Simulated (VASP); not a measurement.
All values below come from PBEsol GGA, VASP's PBE PAW potentials (set 64) (plane waves; VASP 6.6.1).

VASP input:

### KPOINTS
```
Automatic mesh
0
Gamma
7 7 7
0 0 0
```

### POSCAR
```
V3Si
1
    4.6165935873     0.0000000000     0.0000000000
    0.0000000000     4.6165935873     0.0000000000
    0.0000000000     0.0000000000     4.6165935873
V Si
6 2
Direct
  0.2500000000   0.0000000000   0.5000000000
  0.5000000000   0.2500000000   0.0000000000
  0.5000000000   0.7500000000   0.0000000000
  0.7500000000   0.0000000000   0.5000000000
  0.0000000000   0.5000000000   0.7500000000
  0.0000000000   0.5000000000   0.2500000000
  0.5000000000   0.5000000000   0.5000000000
  0.0000000000   0.0000000000   0.0000000000
```

INCAR:
```
SYSTEM = V3Si
PREC = Accurate; ENCUT = 500; LREAL = .FALSE.
LASPH = .TRUE.
EDIFF = 1E-6; NELM = 100; ALGO = Normal
LMAXMIX = 4
ISMEAR = 1; SIGMA = 0.1
GGA = PS
IBRION = 2; NSW = 40; ISIF = 3
EDIFFG = -0.02; PSTRESS = 100
LWAVE = .FALSE.; LCHARG = .FALSE.
```

POTCAR, in this order: V_sv Si (PBE.64 set). Program: vasp_std.

**Question.** What will the output report for the number of irreducible k-points (NKPTS), largest plane-wave count, number of space-group operations, FFT grid (NGX, NGY, NGZ)?

**Answer.** 
```json
{
  "number of irreducible k-points (NKPTS)": "20",
  "largest_plane_wave_count": "2517",
  "number_of_space_group_operations": "48",
  "FFT grid (NGX, NGY, NGZ)": "36 × 36 × 36"
}
```

The compound is V3Si in the A15 structure. This run relaxes it under an external pressure of 10 GPa. Symmetry was kept, so distortions that lower it aren't found. The run is not spin-polarised, so no magnetic state was tried.
